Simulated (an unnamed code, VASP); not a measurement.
# SiTe2 in two plane-wave programs

One calculation is typed for both programs; each brings its own data sets. How far apart do they land? The cell is taken from a series of runs on this material, whose earlier steps may have relaxed, scaled, displaced or heated it; both programs get it as it stands.

Main program and level: unnamed code; plane waves, with VASP 6.6.1 beside it; PBEsol.

### 1. Set-up

The cell holds 3 atoms: 1 Si and 2 Te. Cell: a = 3.777 Å, b = 3.777 Å, c = 30.424 Å, α = 90.0°, β = 90.0°, γ = 120.0°. Vacuum lies along c.

Coordinates:

```xyz
3
Lattice="3.7770 0.0000 0.0000 -1.8885 3.2710 0.0000 0.0000 0.0000 30.4240" Properties=species:S:1:pos:R:3
Si    0.0000    0.0000   10.0000
Te    0.0000    2.1807   11.6074
Te    1.8885    1.0903    8.3926
```

### 2. VASP: zone-centre phonons, PBEsol

Second derivatives magnify differences that forces hide, and they need a tight electronic threshold.

Lines of VASP's logs that name or quote its potential files are left out.

INCAR

```
SYSTEM = SiTe2
PREC = Accurate
ENCUT = 500
EDIFF = 1E-08
NELM = 120
ISMEAR = 1
SIGMA = 0.2
LREAL = .FALSE.
ALGO = Normal
GGA = PS
NBANDS = 14
LORBIT = 11
LWAVE = .FALSE.
LCHARG = .FALSE.
ISIF = 2
IBRION = 8
LASPH = .TRUE.
GGA_COMPAT = .FALSE.
NELMDL = -8
KPAR = 2
```

POSCAR

```
SiTe2
1.0
    3.7770019493      0.0000000000      0.0000000000
   -1.8885009747      3.2709796383      0.0000000000
    0.0000000000      0.0000000000     30.4240000000
Si Te
1 2
Direct
    0.0000000000      0.0000000000      0.3286878780
    0.3333333333      0.6666666667      0.3815202449
    0.6666666667      0.3333333333      0.2758555111
```

KPOINTS

```
Automatic mesh
0
Gamma
15 15 1
0 0 0
```

Potentials, in the order of the species: Si and Te (PBE family, release 64).

The run is started by

```bash
$ mpirun -np 2 vasp_std
```

Numbers of over 12 decimals in the logs are rounded to 6 here.

What it wrote:

```text
[banner, memory and clock lines left out]
running    2 mpi-ranks, on    1 nodes
 distrk:  each k-point on    1 cores,    2 groups
 distr:  one band on    1 cores,    1 groups

 POSCAR found type information on POSCAR SiTe
 POSCAR found :  2 types and       3 ions
|                                                                             |
|               ----> ADVICE to this user running VASP <----                  |
|                                                                             |
|     You enforced a specific xc type in the INCAR file but a different       |
|     [... a line on the potential file left out ...]
|     I HOPE YOU KNOW WHAT YOU ARE DOING!                                     |
|                                                                             |

 LDA part: xc-table for (Slater+PW92), standard interpolation
 POSCAR, INCAR and KPOINTS ok, starting setup
 FFT: planning ... GRIDC
 FFT: planning ... GRID_SOFT
 FFT: planning ... GRID
 WAVECAR not read
 entering main loop
       N       E                     dE             d eps       ncg     rms          rms(c)
DAV:   1     0.105187234046E+03    0.10519E+03   -0.42873E+03   756   0.733E+02
DAV:   2    -0.254508110853E+01   -0.10773E+03   -0.10137E+03  1330   0.124E+02
DAV:   3    -0.124731379636E+02   -0.99281E+01   -0.97306E+01  1020   0.481E+01
DAV:   4    -0.127572215926E+02   -0.28408E+00   -0.28309E+00   990   0.102E+01
DAV:   5    -0.127694988264E+02   -0.12277E-01   -0.12276E-01  1262   0.226E+00
DAV:   6    -0.127696239089E+02   -0.12508E-03   -0.12508E-03  1086   0.201E-01
DAV:   7    -0.127696292735E+02   -0.53645E-05   -0.53643E-05  1222   0.366E-02
DAV:   8    -0.127696293827E+02   -0.10924E-06   -0.10935E-06  1116   0.405E-03    0.927E+00
DAV:   9    -0.126859010161E+02    0.83728E-01   -0.65178E-02  1002   0.169E+00    0.510E+00
DAV:  10    -0.126556843408E+02    0.30217E-01   -0.64128E-02  1002   0.144E+00    0.437E-01
DAV:  11    -0.126554192097E+02    0.26513E-03   -0.68976E-03   990   0.518E-01    0.305E-01
DAV:  12    -0.126553158007E+02    0.10341E-03   -0.70430E-04  1188   0.158E-01    0.155E-01
DAV:  13    -0.126550486763E+02    0.26712E-03   -0.53334E-04   990   0.128E-01    0.134E-01
DAV:  14    -0.126551506427E+02   -0.10197E-03   -0.63116E-05   930   0.501E-02    0.342E-02
[...]
DAV:  22    -0.126554738594E+02   -0.54518E-05   -0.17773E-07   924   0.121E-03    0.531E-04
DAV:  23    -0.126554752682E+02   -0.14088E-05   -0.14952E-08   952   0.443E-04    0.334E-04
DAV:  24    -0.126554768658E+02   -0.15975E-05   -0.22047E-08   884   0.404E-04    0.256E-04
DAV:  25    -0.126554772682E+02   -0.40248E-06   -0.59439E-10   780   0.125E-04    0.179E-04
DAV:  26    -0.126554776251E+02   -0.35688E-06   -0.25816E-09   746   0.171E-04    0.131E-04
DAV:  27    -0.126554776861E+02   -0.60979E-07    0.38821E-10   744   0.685E-05    0.561E-05
DAV:  28    -0.126554777030E+02   -0.16870E-07    0.68332E-10   714   0.337E-05    0.440E-05
DAV:  29    -0.126554777082E+02   -0.52429E-08    0.74519E-10   690   0.236E-05
   1 F= -.12655478E+02 E0= -.12655361E+02  d E =-.351561E-03
 Linear response reoptimize wavefunctions to high precision
DAV:   1    -0.126554777085E+02   -0.31491E-09    0.76984E-10   756   0.102E-05
DAV:   2    -0.126554777086E+02   -0.56389E-10    0.78372E-10   732   0.518E-06
 Linear response DOF=           4
 Linear response progress:
  Degree of freedom:   1/  4
       N       E                     dE             d eps       ncg     rms          rms(c)
RMM:   1    -0.190106124200E-01   -0.19011E-01    0.12995E-02  4380   0.843E-01
RMM:   2    -0.165148578236E-01    0.24958E-02   -0.14402E-03  2893   0.214E-01    0.966E-02
RMM:   3    -0.165448325525E-01   -0.29975E-04   -0.69621E-05  2891   0.520E-02    0.547E-02
RMM:   4    -0.166098936174E-01   -0.65061E-04   -0.25971E-05  2902   0.271E-02    0.518E-03
RMM:   5    -0.166004442358E-01    0.94494E-05   -0.12562E-06  3091   0.698E-03    0.222E-03
RMM:   6    -0.165923695192E-01    0.80747E-05   -0.18521E-07  3133   0.220E-03    0.822E-04
RMM:   7    -0.165930981883E-01   -0.72867E-06   -0.14467E-08  3075   0.780E-04    0.269E-04
RMM:   8    -0.165936841678E-01   -0.58598E-06   -0.32304E-09  3225   0.216E-04    0.562E-05
RMM:   9    -0.165937726376E-01   -0.88470E-07    0.37844E-11  3010   0.116E-04    0.381E-05
RMM:  10    -0.165937750511E-01   -0.24135E-08   -0.13138E-09  3362   0.316E-05    0.488E-06
 first order change of Fermi-energy  -0.17754E-03
 force on displaced ion       1 direction 1 :  -3.940   0.000   0.000
 Linear response progress:
  Degree of freedom:   2/  4
       N       E                     dE             d eps       ncg     rms          rms(c)
RMM:   1    -0.342172312068E-01   -0.34217E-01    0.39401E-02  1953   0.971E-01
RMM:   2    -0.299521725349E-01    0.42651E-02   -0.25736E-03  1225   0.300E-01    0.161E-01
RMM:   3    -0.298505473691E-01    0.10163E-03   -0.19557E-04  1332   0.776E-02    0.810E-02
RMM:   4    -0.298103396568E-01    0.40208E-04   -0.63776E-05  1259   0.381E-02    0.284E-02
RMM:   5    -0.298039759691E-01    0.63637E-05   -0.86370E-06  1327   0.136E-02    0.888E-03
RMM:   6    -0.298101828044E-01   -0.62068E-05   -0.65797E-07  1322   0.488E-03    0.343E-03
RMM:   7    -0.298144515847E-01   -0.42688E-05   -0.17566E-07  1354   0.205E-03    0.340E-04
RMM:   8    -0.298142089450E-01    0.24264E-06   -0.13138E-08  1386   0.541E-04    0.276E-04
RMM:   9    -0.298139005969E-01    0.30835E-06   -0.29256E-08  1396   0.594E-04    0.135E-04
RMM:  10    -0.298140877503E-01   -0.18715E-06    0.31449E-09  1393   0.107E-04    0.544E-05
RMM:  11    -0.298142247725E-01   -0.13702E-06    0.23553E-09  1423   0.239E-04    0.259E-05
RMM:  12    -0.298141864780E-01    0.38294E-07    0.31295E-08  1489   0.132E-04    0.163E-05
RMM:  13    -0.298141401793E-01    0.46299E-07    0.33266E-08  1466   0.968E-05    0.122E-05
RMM:  14    -0.298141539096E-01   -0.13730E-07    0.33674E-08  1411   0.182E-05    0.768E-06
RMM:  15    -0.298141493755E-01    0.45341E-08    0.11410E-08  1478   0.248E-05    0.922E-06
 first order change of Fermi-energy   0.36485E-03
 force on displaced ion       1 direction 3 :   0.000  -0.000  -8.807
 Linear response progress:
  Degree of freedom:   3/  4
       N       E                     dE             d eps       ncg     rms          rms(c)
RMM:   1    -0.412202925319E-01   -0.41220E-01    0.35388E-02  7606   0.105E+00
RMM:   2    -0.408225684638E-01    0.39772E-03   -0.21063E-03  5146   0.283E-01    0.712E-02
RMM:   3    -0.408825407292E-01   -0.59972E-04   -0.13279E-04  5146   0.691E-02    0.511E-02
RMM:   4    -0.409518994885E-01   -0.69359E-04   -0.21637E-05  5274   0.278E-02    0.147E-02
RMM:   5    -0.409773730144E-01   -0.25474E-04   -0.18721E-06  5498   0.897E-03    0.360E-03
RMM:   6    -0.409724633916E-01    0.49096E-05   -0.21900E-07  5573   0.264E-03    0.549E-04
RMM:   7    -0.409714358337E-01    0.10276E-05   -0.48310E-08  5849   0.773E-04    0.246E-04
RMM:   8    -0.409719923066E-01   -0.55647E-06   -0.20436E-08  5750   0.325E-04    0.466E-05
RMM:   9    -0.409720515510E-01   -0.59244E-07    0.44841E-08  5931   0.103E-04    0.232E-05
RMM:  10    -0.409720161774E-01    0.35374E-07    0.32231E-09  5697   0.424E-05    0.712E-06
RMM:  11    -0.409720286079E-01   -0.12431E-07    0.22183E-09  5862   0.185E-05    0.387E-06
RMM:  12    -0.409720432461E-01   -0.14638E-07   -0.16379E-10  5876   0.757E-06    0.716E-07
RMM:  13    -0.409720439784E-01   -0.73225E-09    0.24062E-09  4964   0.389E-06    0.251E-07
 first order change of Fermi-energy  -0.47031E-06
 force on displaced ion       2 direction 1 :  -2.556   0.002   0.002
 Linear response progress:
  Degree of freedom:   4/  4
       N       E                     dE             d eps       ncg     rms          rms(c)
RMM:   1    -0.808854237909E-01   -0.80885E-01    0.45534E-02  1814   0.111E+00
RMM:   2    -0.793179316946E-01    0.15675E-02   -0.27489E-03  1237   0.318E-01    0.970E-02
RMM:   3    -0.792057112599E-01    0.11222E-03   -0.22985E-04  1305   0.834E-02    0.718E-02
RMM:   4    -0.791434919937E-01    0.62219E-04   -0.41938E-05  1271   0.318E-02    0.387E-02
RMM:   5    -0.791176242702E-01    0.25868E-04   -0.18217E-05  1317   0.211E-02    0.111E-02
RMM:   6    -0.791203279026E-01   -0.27036E-05   -0.12789E-06  1313   0.615E-03    0.801E-03
RMM:   7    -0.791238194249E-01   -0.34915E-05   -0.33225E-07  1364   0.282E-03    0.143E-03
RMM:   8    -0.791245624541E-01   -0.74303E-06   -0.25508E-08  1336   0.943E-04    0.126E-03
RMM:   9    -0.791280196442E-01   -0.34572E-05   -0.12813E-07  1398   0.122E-03    0.649E-04
RMM:  10    -0.791282188060E-01   -0.19916E-06   -0.25224E-09  1398   0.247E-04    0.303E-04
RMM:  11    -0.791307464655E-01   -0.25277E-05   -0.63094E-08  1392   0.641E-04    0.261E-04
RMM:  12    -0.791312043145E-01   -0.45785E-06   -0.14382E-09  1481   0.224E-04    0.190E-04
RMM:  13    -0.791312870237E-01   -0.82709E-07    0.10061E-08  1473   0.276E-04    0.296E-05
RMM:  14    -0.791313906119E-01   -0.10359E-06    0.42570E-08  1514   0.125E-04    0.518E-05
RMM:  15    -0.791314171133E-01   -0.26501E-07    0.18450E-08  1486   0.112E-04    0.384E-05
RMM:  16    -0.791314409136E-01   -0.23800E-07    0.35915E-08  1498   0.422E-05    0.152E-05
RMM:  17    -0.791314796685E-01   -0.38755E-07   -0.36613E-08  1469   0.381E-05    0.837E-06
RMM:  18    -0.791314854614E-01   -0.57929E-08   -0.11703E-08  1398   0.124E-05    0.823E-06
 first order change of Fermi-energy   0.98717E+00
 force on displaced ion       2 direction 3 :   0.000  -0.000  -7.257
 Linear response finished
```

Parts of OUTCAR (step 2):

```text
ion  position               nearest neighbor table
   1  0.000  0.000  0.329-   3 2.71   2 2.71   3 2.71   2 2.71   3 2.71   2 2.71
   2  0.333  0.667  0.382-   1 2.71   1 2.71   1 2.71
   3  0.667  0.333  0.276-   1 2.71   1 2.71   1 2.71

  LATTYP: Found a hexagonal cell.
 ALAT       =     3.7770019493
 C/A-ratio  =     8.0550660043

 Subroutine GETGRP returns: Found 12 space group operations
 (whereof  6 operations were pure point group operations)

The static configuration has the point symmetry C_3v.
 The point group associated with its full space group is D_3d.

 Found     27 irreducible k-points:

   k-points           NKPTS =     27   k-points in BZ     NKDIM =     27   number of bands    NBANDS=     14

   dimension x,y,z NGX =    28 NGY =   28 NGZ =  224
   dimension x,y,z NGXF=    56 NGYF=   56 NGZF=  448

   ENCUT  =  500.0 eV  36.75 Ry    6.06 a.u.   6.89  6.89 55.47*2*pi/ulx,y,z

   NELECT =      16.0000    total number of electrons

 k-points in reciprocal lattice and weights: Automatic mesh
   0.00000000  0.00000000  0.00000000       0.004
   0.06666667 -0.00000000  0.00000000       0.027
   0.13333333 -0.00000000  0.00000000       0.027
   0.20000000  0.00000000  0.00000000       0.027
   0.26666667 -0.00000000  0.00000000       0.027
   0.33333333 -0.00000000  0.00000000       0.027
   0.40000000  0.00000000  0.00000000       0.027
   0.46666667 -0.00000000  0.00000000       0.027
   0.06666667  0.06666667  0.00000000       0.027
[...]
0.33333333  0.26666667  0.00000000       0.053
   0.33333333  0.33333333  0.00000000       0.009

 average (electrostatic) potential at core
       1 -92.3152       2 -96.5043       3 -96.5043

  Total       -0.6523165     -0.6523165      0.1050245      0.0000000      0.0000000      0.0000000
  in kB       -2.7805301     -2.7805301      0.4476718      0.0000000      0.0000000      0.0000000
  external PRESSURE =      -1.7044628 kB  Pullay stress =       0.0000000 kB

  energy-cutoff  :      500.00
  volume of cell :      375.87
      direct lattice vectors                 reciprocal lattice vectors
     3.777001949  0.000000000  0.000000000     0.264760255  0.152859405  0.000000000
    -1.888500975  3.270979638  0.000000000     0.000000000  0.305718809  0.000000000
     0.000000000  0.000000000 30.424000000     0.000000000  0.000000000  0.032868788

 POSITION                                       TOTAL-FORCE (eV/Angst)
 -----------------------------------------------------------------------------------
      0.00000      0.00000     10.00000         0.000000      0.000000     -0.000000
     -0.00000      2.18065     11.60737         0.000000     -0.000000      0.033889
      1.88850      1.09033      8.39263        -0.000000      0.000000     -0.033889
 -----------------------------------------------------------------------------------
    total drift:                               -0.000000      0.000000     -0.000006

 Eigenvectors and eigenvalues of the dynamical matrix
 ----------------------------------------------------

   1 f  =    9.223439 THz    57.952577 2PiTHz  307.660813 cm-1    38.145062 meV
             X         Y         Z           dx          dy          dz
      0.000000  0.000000 10.000000    -0.000000    0.000000    0.949135
     -0.000000  2.180653 11.607372     0.000000   -0.000000   -0.222647
      1.888501  1.090327  8.392628     0.000000   -0.000000   -0.222647

   2 f  =    6.170509 THz    38.770450 2PiTHz  205.826019 cm-1    25.519162 meV
             X         Y         Z           dx          dy          dz
      0.000000  0.000000 10.000000     0.312871   -0.895885    0.000000
     -0.000000  2.180653 11.607372    -0.073540    0.210578   -0.000000
      1.888501  1.090327  8.392628    -0.073540    0.210578   -0.000000

   3 f  =    6.170509 THz    38.770450 2PiTHz  205.826019 cm-1    25.519162 meV
             X         Y         Z           dx          dy          dz
      0.000000  0.000000 10.000000     0.895885    0.312871   -0.000000
     -0.000000  2.180653 11.607372    -0.210578   -0.073540    0.000000
      1.888501  1.090327  8.392628    -0.210578   -0.073540   -0.000000

   4 f  =    4.400397 THz    27.648507 2PiTHz  146.781428 cm-1    18.198570 meV
             X         Y         Z           dx          dy          dz
      0.000000  0.000000 10.000000     0.000000   -0.000000    0.000000
     -0.000000  2.180653 11.607372    -0.000000    0.000000   -0.707107
      1.888501  1.090327  8.392628     0.000000   -0.000000    0.707107

   5 f  =    2.449695 THz    15.391887 2PiTHz   81.713027 cm-1    10.131120 meV
             X         Y         Z           dx          dy          dz
      0.000000  0.000000 10.000000     0.000000    0.000000   -0.000000
     -0.000000  2.180653 11.607372     0.233136   -0.667568   -0.000000
      1.888501  1.090327  8.392628    -0.233136    0.667568   -0.000000

   6 f  =    2.449695 THz    15.391887 2PiTHz   81.713027 cm-1    10.131120 meV
             X         Y         Z           dx          dy          dz
      0.000000  0.000000 10.000000     0.000000   -0.000000   -0.000000
     -0.000000  2.180653 11.607372    -0.667568   -0.233136   -0.000000
      1.888501  1.090327  8.392628     0.667568    0.233136   -0.000000

   7 f/i=    0.000044 THz     0.000276 2PiTHz    0.001463 cm-1     0.000181 meV
             X         Y         Z           dx          dy          dz
      0.000000  0.000000 10.000000    -0.000000   -0.000000    0.314870
     -0.000000  2.180653 11.607372    -0.000000   -0.000000    0.671140
      1.888501  1.090327  8.392628    -0.000000   -0.000000    0.671140

   8 f/i=    0.003733 THz     0.023455 2PiTHz    0.124516 cm-1     0.015438 meV
             X         Y         Z           dx          dy          dz
      0.000000  0.000000 10.000000    -0.043014   -0.312493   -0.000000
     -0.000000  2.180653 11.607372    -0.091500   -0.664738   -0.000000
      1.888501  1.090327  8.392628    -0.091500   -0.664738   -0.000000

   9 f/i=    0.003733 THz     0.023455 2PiTHz    0.124516 cm-1     0.015438 meV
             X         Y         Z           dx          dy          dz
      0.000000  0.000000 10.000000    -0.312493    0.043014   -0.000000
     -0.000000  2.180653 11.607372    -0.664738    0.091500   -0.000000
      1.888501  1.090327  8.392628    -0.664738    0.091500   -0.000000

 ELASTIC MODULI CONTR FROM IONIC RELAXATION (kBar)
 Direction    XX          YY          ZZ          XY          YZ          ZX
 --------------------------------------------------------------------------------
 XX         -22.5884    -13.2825    -63.1077      0.0000     11.9891     -0.0000
 YY         -13.2825    -22.5884    -63.1077      0.0000    -11.9891      0.0000
 ZZ         -63.1077    -63.1077   -222.0509      0.0000      0.0000      0.0000
 XY           0.0000      0.0000      0.0000     -4.6530      0.0000     20.2054
 YZ          11.9891    -11.9891      0.0000      0.0000    -30.8915      0.0000
 ZX          -0.0000      0.0000      0.0000     20.2054      0.0000    -87.7411
 --------------------------------------------------------------------------------
```

(Continued in part 2 of 2.)

[Lines on the potential files, build, host, timing and source positions are cut from VASP's logs without a mark.]

[Logs are printed without paths, hosts, clocks, repeated set-up lines and the standing remarks that a program may print on its own settings, such as how far it seeks lower states.]

[Hosts, paths, dates, database ids (printed as entryN), source tags and the programs' standing remarks are cut or masked in the printed files.]

[VASP runs that did not converge can be left out without a line of their own.]
